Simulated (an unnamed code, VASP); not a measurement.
**Cross-check of Mo2CSO (Mo2COS MXene, 1 layer) between VASP and the unnamed code**

Aim: how closely do two programs agree when they are given the same cell, functional and k mesh? Of the first pair: The structure shown is the start of the unnamed-code relaxation below; VASP solves that cell, so the two are compared at the walk's first step.

Calculated with the unnamed code; plane waves, with VASP 6.6.1 beside it; PBE.

## Step 1: The structure

The cell holds 5 atoms: 1 S, 2 Mo, 1 C and 1 O. Its edges and angles: a = 3.025 Å, b = 3.025 Å, c = 27.151 Å, α = 90.0°, β = 90.0°, γ = 120.0°. Vacuum lies along c.

## Step 2: unnamed code: relaxation, PBE

The unnamed code runs on its default PAW (the set named soft_2) files.

The two programs are compared at the cell with which this relaxation starts, whose forces are those of its first step.

input.yaml

```yaml
crystal:
  lattice:
    - [3.024736, 0.0, 0.0]
    - [-1.512368, 2.6194982157, 0.0]
    - [0.0, 0.0, 27.1513579428]
  atoms:
    - { symbol: S, position: [0.3333333333, 0.6666666667, 0.4051362743] }
    - { symbol: Mo, position: [0.6666666667, 0.3333333333, 0.4676877698] }
    - { symbol: C, position: [0.0, 0.0, 0.5116443278] }
    - { symbol: Mo, position: [0.3333333333, 0.6666666667, 0.5556008858] }
    - { symbol: O, position: [0.6666666667, 0.3333333333, 0.5948637257] }
kpoints:
  mp_grid: { grid: [12, 12, 1] }
hamiltonian:
  xc: pbe
scf:
  occupations: { method: fermi_dirac, width: 0.05 }
  convergence: { dr2_threshold: 1.0e-08 }
efield:
  axis: 3
  dipole_correction: true
  ramp_position: 0.97
  ramp_width: 0.04
relax:
  f_tol: 0.01
  cell: { fix: [c, alpha, beta] }
output:
  write_potential: true
  write_density: true
  volumetric_format: npy
```

On the command line:

```sh
$ dft run input.yaml --threads 4 --pin off --max-ram 8192MiB --backend cpu --events-out ev --progress --plain --runs-dir out
```

Numbers of over 12 decimals in the logs are rounded to 6 here.

Output:

```text
Warning: relax.cell: scf.convergence.dr2_threshold = 1e-8 eV is looser than the 5e-10 eV advised for a relaxation that steers and ends on the stress (1e-10 eV for each atom of the cell: 5). What an SCF threshold leaves in a stress goes as its square root, and in the free energy as the threshold itself, and one threshold admits the most on a small cell: [figures from the program's tests cut] Set scf.convergence.dr2_threshold to 5e-10 eV or tighter. The threshold is an SCF's pass mark: one that does not reach it within its budget of iterations ends unconverged, or closes short of it on a stop that the run arms, and scf.convergence.dr2_threshold's page says what that costs each kind of run
Engine: dft, aarch64-unknown-linux-gnu
Pseudopotentials: kind: paw
Pseudopotential: S, paw, valence charge 6, recommended cutoff 420 eV (normal), S.paw
Pseudopotential: Mo, paw, valence charge 14, recommended cutoff 420 eV (normal), Mo.paw
Pseudopotential: C, paw, valence charge 4, recommended cutoff 420 eV (normal), C.paw
Pseudopotential: O, paw, valence charge 6, recommended cutoff 420 eV (normal), O.paw
Functional definition: PBE
  parameter kappa = 0.804
  parameter beta = 0.066725
  exchange = pbe_x(kappa = kappa, mu = beta*pi^2/3)
  correlation = pbe_c(beta = beta)
Crystal: 5 atoms, lattice volume = 215.128 Å³
Basis set: ecut = 420 eV, 4159 PW (Γ), exchange–correlation on 48×48×384 points (8 copies of the dense FFT grid, shifted against one another)
Bands: 27, of which v1, the nominal top of the filled ones, is band 22 counted from 1 (21 counted from 0)
Symmetry: 6 space group operations
Space group: P3m1 (ITA 156), of the structure as read, at distance tolerance 6.0e-5 Å
k-points: 19 of 144 (time reversal used)
Non-local potential: S, projectors of the file, l = 0: 2, l = 1: 2, l = 2: 2
Non-local potential: Mo, projectors of the file, l = 0: 3, l = 1: 2, l = 2: 2, l = 3: 1
Non-local potential: C, projectors of the file, l = 0: 2, l = 1: 2, l = 2: 1
Non-local potential: O, projectors of the file, l = 0: 2, l = 1: 2, l = 2: 1
PAW form: soft (Blöchl's): semilocal exchange-correlation on the pseudo side does not see the compensation charge
PAW one-centre angular grid: S, 110 points (default); XC on 64 Gauss nodes
PAW one-centre angular grid: Mo, 590 points (default); XC on 64 Gauss nodes
PAW one-centre angular grid: C, 110 points (default); XC on 64 Gauss nodes
PAW one-centre angular grid: O, 110 points (default); XC on 64 Gauss nodes
Initial density: superposition of atomic densities (neutral atoms: chi_scale 0, normalization atom), corrected by the library's trained network
Initial wavefunctions: pseudopotential atomic-orbital guess
Functional: x = pbe(κ = 0.804, μ = 0.219515), c = pbe(β = 0.066725)
SCF iter   1: F=—  HF=-11632.790936 eV  |F-HF|=—  |Δ(HF+E_count)|=         —  Δρ=6.42e-3  dr2=7.25e-1  ethr=1.77e-3  p=-0.026 e·Å  D=-2.20e-2 V/Å  ΔV_dip=0.60 eV  dr2_dipole=1.39e-1  V_vac-E_F(+/−)=5.57/4.97 eV  ⟨swp⟩=10.2  Hψ=3206  notcnv=0
efield: sawtooth ramp at fractional position 0.9700 (set: `efield.ramp_position`, or a place that a band, a saddle search or an elastic batch's reference lends), width 0.0400; the density the first Hamiltonian is built on has a dipole p = -0.026 e·Å; the dipole correction subtracts the counter field D = -2.20e-2 V/Å, which shifts the + side's vacuum level by +0.60 eV against the − side's; the planar-averaged density in the ramp window peaks in size at 3.9e-6 e/Å³
preconditioner: auto → LDOS  [metal: Δε(μ)=0.018 eV  Ē_g=8.169 eV  σ=0.050 eV  W_gap=0.09  n_scr=18 (ndim 8)  ℏωp=13.4 eV  f_vac=0.696  D(μ)=3.88/eV (n_scr^D=14)  β→1.0]
SCF iter   2: F=—  HF=-11632.763263 eV  |F-HF|=—  |Δ(HF+E_count)|=   2.77e-2  Δρ=2.59e-3  dr2=2.20e-2  ethr=1.65e-3  p=-0.024 e·Å  D=-2.00e-2 V/Å  ΔV_dip=0.54 eV  dr2_dipole=3.05e-4  V_vac-E_F(+/−)=5.68/5.14 eV  ⟨swp⟩=1.8  Hψ=697  notcnv=0
SCF iter   3: F=—  HF=-11632.761790 eV  |F-HF|=—  |Δ(HF+E_count)|=   1.47e-3  Δρ=8.32e-4  dr2=8.48e-3  ethr=5.00e-5  p=-0.027 e·Å  D=-2.31e-2 V/Å  ΔV_dip=0.63 eV  dr2_dipole=1.54e-3  V_vac-E_F(+/−)=5.70/5.08 eV  ⟨swp⟩=2.6  Hψ=889  notcnv=0
SCF iter   4: F=—  HF=-11632.761699 eV  |F-HF|=—  |Δ(HF+E_count)|=   9.17e-5  Δρ=4.01e-4  dr2=1.66e-3  ethr=1.93e-5  p=-0.026 e·Å  D=-2.21e-2 V/Å  ΔV_dip=0.60 eV  dr2_dipole=1.90e-4  V_vac-E_F(+/−)=5.71/5.11 eV  ⟨swp⟩=1.9  Hψ=609  notcnv=0
SCF iter   5: F=—  HF=-11632.761615 eV  |F-HF|=—  |Δ(HF+E_count)|=   8.31e-5  Δρ=1.39e-4  dr2=2.32e-4  ethr=3.76e-6  p=-0.027 e·Å  D=-2.25e-2 V/Å  ΔV_dip=0.61 eV  dr2_dipole=3.26e-5  V_vac-E_F(+/−)=5.71/5.10 eV  ⟨swp⟩=1.6  Hψ=628  notcnv=0
[...]
SCF 10 converged in 5 iterations: F = -11633.086480 eV  dr2 = 7.48e-9
relax step  10: F+E_penalty+E_count = -11633.08647999 eV  Δ(F+E_penalty+E_count) = +5.814e-5 eV  max|allowed force component| = 8.801e-4 eV/Å  Δτ_max = 0.0027 Å  P = +0.005 GPa  Ω = 235.393 Å³  energy of the carried Pulay correction = -2.430e-4 eV  fix = [c, alpha, beta]  reactions: c -0.001 GPa  (5 SCF iters, accepted)
iter 1 solved again at ethr=8.32e-7 eV; its pass at ethr=3.10e-3 eV (dr2=3.66e-4 eV) is discarded
SCF iter   1: F=—  HF=-11633.086640 eV  |F-HF|=—  |Δ(HF+E_count)|=         —  Δρ=1.15e-5  dr2=2.84e-8  ethr=8.32e-7  p=-0.043 e·Å  D=-3.34e-2 V/Å  ΔV_dip=0.91 eV  dr2_dipole=2.08e-9  V_vac-E_F(+/−)=6.19/5.28 eV  ⟨swp⟩=3.9  Hψ=4644  notcnv=0
efield: sawtooth ramp at fractional position 0.9700 (set: `efield.ramp_position`, or a place that a band, a saddle search or an elastic batch's reference lends), width 0.0400; the density the first Hamiltonian is built on has a dipole p = -0.043 e·Å; the dipole correction subtracts the counter field D = -3.34e-2 V/Å, which shifts the + side's vacuum level by +0.91 eV against the − side's; the planar-averaged density in the ramp window peaks in size at 2.1e-6 e/Å³
eigensolver tolerance schedule: the retry pair's looser diagonalisation over-reported the residual by 12880.29 of it (diagonalisation noise at an unbounded share of the residual, at the tolerance the schedule requests for it); recorded, not acted on — ethr = c·dr2/N_el stays at c = 1.0e-1
preconditioner: auto → LDOS  [metal: Δε(μ)=0.054 eV  Ē_g=7.723 eV  σ=0.050 eV  W_gap=0.26  n_scr=16 (ndim 8)  ℏωp=12.8 eV  f_vac=0.705  D(μ)=2.77/eV (n_scr^D=12)  β→1.0]
SCF iter   2: F=—  HF=-11633.086718 eV  |F-HF|=—  |Δ(HF+E_count)|=   7.89e-5  Δρ=3.31e-6  dr2=2.10e-8  ethr=6.46e-11  p=-0.043 e·Å  D=-3.34e-2 V/Å  ΔV_dip=0.91 eV  dr2_dipole=1.20e-9  V_vac-E_F(+/−)=6.19/5.28 eV  ⟨swp⟩=5.4  Hψ=1995  notcnv=0
SCF iter   3: F=-11633.086718 eV  HF=-11633.086717 eV  |F-HF|=1.34e-6  |Δ(HF+E_count)|=   1.33e-6  Δρ=9.80e-7  dr2=1.36e-9  ethr=2.27e-11  p=-0.043 e·Å  D=-3.34e-2 V/Å  ΔV_dip=0.91 eV  dr2_dipole=1.12e-10  V_vac-E_F(+/−)=6.19/5.28 eV  ⟨swp⟩=11.8  Hψ=4538  notcnv=0
SCF 11 converged in 3 iterations: F = -11633.086718 eV  dr2 = 1.36e-9
relax step  11: F+E_penalty+E_count = -11633.08671846 eV  Δ(F+E_penalty+E_count) = -2.385e-4 eV  max|allowed force component| = 8.584e-4 eV/Å  Δτ_max = 0.0000 Å  P = +0.005 GPa  Ω = 235.393 Å³  fix = [c, alpha, beta]  reactions: c -0.001 GPa  stress off target by 7.79e-3 GPa on what of the cell is left free  SCF on the basis re-selected at this cell (its energy is not comparable with the rows above)  (3 SCF iters)
basis re-selected at this cell: Δ(F+E_penalty+E_count) = -2.385e-4 eV, ΔP = +0.000 GPa vs the last step (what re-selecting the basis moved, of the pressure what is left beyond the Pulay correction that the steps carried, after the strain that the cell walked since its last selection, with what the two solves' SCF thresholds leave and, on support functions, any second-order correction that the steps lacked; it is no m [...]
WARN: The output density's exchange-correlation potential varies sharply where the density is thin. Do not read a vacuum level from v_tot or v_xc, or from such a field of the output density. On a cell that repeats whose density bears no net charge and no dipole along the vacuum's axis use v_es (v_loc + v_h of the components); under efield.dipole_correction with no amplitude use v_es + v_field, which holds any externa [...]
SCF converged after 3 iterations
Free energy (F): -11633.086718 eV
Harris-Foulkes:  -11633.086717 eV  (|F-HF|=1.34e-6)
Internal energy: -11633.065318 eV  (E = F + TS)
E sigma→0 (E₀):  -11633.076018 eV
Entropy (-TS):   -0.021401 eV (-4.280 meV/atom)
Fermi energy:    -0.217250 eV
Dipole field:    D = -0.033393 V/Å  (p = -0.043440 e·Å, saw-weighted, corrected)
Work function:   Φ+ = 6.1893 eV   Φ− = 5.2826 eV
Levels:          The Fermi level and band energies are counted from a zero that moves with the ramp; work functions are not
--- Per-component energies (eV) ---
  E_band       = -871.997930
  E_kinetic    = 1251.830946
  E_local      = -59708.667764  (includes V_loc(G=0)·N_el)
  E_nonlocal   = 386.439964
  E_hartree    = 29114.824184
  E_xc         = -586.250473
  E_vxc        = -699.640116  (∫ρ·V_xc dr)
  E_paw        = -7258.056992  (= ΣΔE_a)
  E_vpaw       = -332.341625  (= ΣTr[D̂ρ^β])
  E_aug_tail   = 0.002466  (compensation charges beyond the density's cutoff)
  E_efield     = 0.000725  (sawtooth field / dipole correction)
  E_vefield    = 0.731911  (∫n·V_field dr)
  E_ewald      = 25166.811627
  E_smearing   = -0.021401  (= −TS)
  E_closure    = 0.000000  (closes the sum)
  Σ components = -11633.086718   (vs F -11633.086718, Δ=0.00e0)
--- Forces (eV/Å), atoms counted from 1 ---
  atom   1  S      0.00000000    -0.00000000     0.00010748
  atom   2  Mo    -0.00000000     0.00000000    -0.00011832
  atom   3  C      0.00000000    -0.00000000    -0.00008893
  atom   4  Mo     0.00000000     0.00000000     0.00086080
  atom   5  O     -0.00000000     0.00000000    -0.00074911
  max |Σ_I F_I| component: 1.19e-5 eV/Å
--- Stress (GPa, compression-positive) ---
        0.007792       0.000000       0.000000
        0.000000       0.007792      -0.000000
        0.000000      -0.000000      -0.000810
  P = ⅓ Tr σ = 0.0049 GPa (0.049 kbar)
--- Band table (eV; the first three rows and the last of 19) ---
  k-point 0: bands = [... 18 lower, -2.5455, -2.5455, -1.0200, -1.0200, -1.0094, 0.1346, 0.1346, 1.3917, ... 1 higher]
  k-point 1: bands = [... 18 lower, -2.6792, -2.5355, -1.5879, -0.8972, -0.5625, 0.2319, 0.2620, 1.5668, ... 1 higher]
  k-point 2: bands = [... 18 lower, -2.7647, -2.4555, -2.1211, -0.8241, -0.2490, 0.3701, 0.7183, 1.3805, ... 1 higher]
  k-point 18: bands = [... 18 lower, -4.1854, -4.1544, -0.8957, -0.7840, -0.3601, 0.8525, 1.4003, 1.6688, ... 1 higher]
--- Relaxed structure (9 steps of the walk, 7 accepted, 2 SCFs on fresh bases) ---
  F+E_penalty+E_count = -11633.08671846 eV   max|allowed force component| = 8.584e-4 eV/Å   (the final SCF, on the basis selected at the relaxed cell)
  cell:  # Å, volume = 235.3935 Å³
    - [3.163998, 1.0307421973463032e-17, 0]
    - [-1.581999, 2.740102, 0]
    - [0, 0, 27.1513579428]
  atoms:
    - { symbol: S, position: [0.333333, 0.666667, 0.409597] }
    - { symbol: Mo, position: [0.666667, 0.333333, 0.470710] }
    - { symbol: C, position: [0, 0, 0.511392] }
    - { symbol: Mo, position: [0.333333, 0.666667, 0.551645] }
    - { symbol: O, position: [0.666667, 0.333333, 0.591589] }
```

Run time: 26 s. Hardware: 4 threads of Arm Neoverse V2, shared host; peak memory 0.58 GiB.

## Step 3: VASP: single point, PBE, start cell, pair 1

The same cell, functional, mesh and smearing now go to VASP, with its own data sets.

Lines of VASP's logs that name or quote its potential files are left out.

INCAR

```
SYSTEM = Mo2CSO
PREC = Accurate
ENCUT = 520
EDIFF = 1E-06
NELM = 120
ISMEAR = -1
SIGMA = 0.05
LREAL = .FALSE.
ALGO = Normal
GGA = PE
NBANDS = 28
LASPH = .TRUE.
LORBIT = 11
LWAVE = .FALSE.
LCHARG = .FALSE.
ISIF = 2
LDIPOL = .TRUE.
IDIPOL = 3
DIPOL = 0.5 0.5 0.507
LVHAR = .TRUE.
GGA_COMPAT = .FALSE.
NELMDL = -8
KPAR = 2
```

POSCAR

```
Mo2CSO
1.0
    3.0247360000      0.0000000000      0.0000000000
   -1.5123680000      2.6194980000      0.0000000000
    0.0000000000      0.0000000000     27.1513580000
S Mo C O
1 2 1 1
Direct
    0.3333333333      0.6666666667      0.4051362735
    0.6666666666      0.3333333334      0.4676877672
    0.3333333333      0.6666666667      0.5556009022
    1.0000000000      0.0000000000      0.5116443163
    0.6666666666      0.3333333334      0.5948637265
```

KPOINTS

```
Automatic mesh
0
Gamma
12 12 1
0 0 0
```

PAW data sets: S, Mo_sv, C and O (PBE family, release 64).

On the command line:

```sh
$ mpirun -np 2 vasp_std
```

Output:

```text
[banner, memory and clock lines left out]
running    2 mpi-ranks, on    1 nodes
 distrk:  each k-point on    1 cores,    2 groups
 distr:  one band on    1 cores,    1 groups

 POSCAR found type information on POSCAR S MoC O
 POSCAR found :  4 types and       5 ions
 LDA part: xc-table for (Slater+PW92), standard interpolation
 POSCAR, INCAR and KPOINTS ok, starting setup
 FFT: planning ... GRIDC
 FFT: planning ... GRID_SOFT
 FFT: planning ... GRID
 WAVECAR not read
 entering main loop
       N       E                     dE             d eps       ncg     rms          rms(c)
DAV:   1     0.400722087646E+03    0.40072E+03   -0.24867E+04  1368   0.132E+03
DAV:   2    -0.203379434860E+02   -0.42106E+03   -0.41474E+03  1344   0.353E+02
DAV:   3    -0.495292915498E+02   -0.29191E+02   -0.28347E+02  1268   0.867E+01
DAV:   4    -0.505342268623E+02   -0.10049E+01   -0.98777E+00  1468   0.150E+01
DAV:   5    -0.505546515871E+02   -0.20425E-01   -0.20333E-01  1328   0.190E+00
DAV:   6    -0.505552315157E+02   -0.57993E-03   -0.57975E-03  1380   0.325E-01
DAV:   7    -0.505552574509E+02   -0.25935E-04   -0.25935E-04  1320   0.614E-02
DAV:   8    -0.505552587650E+02   -0.13141E-05   -0.13142E-05  1204   0.136E-02    0.480E+01
DAV:   9    -0.442184608395E+02    0.63368E+01   -0.54985E+01  1128   0.446E+01    0.138E+01
DAV:  10    -0.490400402413E+02   -0.48216E+01   -0.49791E+01  1244   0.375E+01    0.147E+01
DAV:  11    -0.444692079905E+02    0.45708E+01   -0.34712E+01  1352   0.319E+01    0.113E+01
DAV:  12    -0.432520646421E+02    0.12171E+01   -0.16983E+01  1356   0.176E+01    0.396E+00
DAV:  13    -0.429948183487E+02    0.25725E+00   -0.12477E+00  1172   0.711E+00    0.184E+00
DAV:  14    -0.429722122088E+02    0.22606E-01   -0.15218E-01  1288   0.233E+00    0.138E+00
[...]
DAV:  24    -0.429516454251E+02   -0.60305E-04   -0.70241E-06  1000   0.122E-02    0.517E-03
DAV:  25    -0.429516575999E+02   -0.12175E-04   -0.46797E-07   800   0.428E-03    0.316E-03
DAV:  26    -0.429516891077E+02   -0.31508E-04   -0.19516E-06   872   0.500E-03    0.239E-03
DAV:  27    -0.429516993580E+02   -0.10250E-04   -0.25857E-07   720   0.231E-03    0.174E-03
DAV:  28    -0.429517056633E+02   -0.63053E-05   -0.15876E-07   664   0.134E-03    0.127E-03
DAV:  29    -0.429517091267E+02   -0.34634E-05   -0.19833E-07   676   0.175E-03    0.656E-04
DAV:  30    -0.429517102330E+02   -0.11063E-05   -0.61404E-08   580   0.123E-03    0.675E-04
DAV:  31    -0.429517105529E+02   -0.31988E-06   -0.17875E-08   532   0.522E-04
   1 F= -.42951711E+02 E0= -.42934731E+02  d E =-.339599E-01
```

(Continued in part 2 of 2.)

[Lines on the potential files, build, host, timing and source positions are cut from VASP's logs without a mark.]

[Logs are printed without paths, hosts, clocks, repeated set-up lines and the standing remarks that a program may print on its own settings, such as how far it seeks lower states.]

[Hosts, paths, dates, database ids (printed as entryN), source tags and the programs' standing remarks are cut or masked in the printed files.]

[VASP runs that did not converge can be left out without a line of their own.]
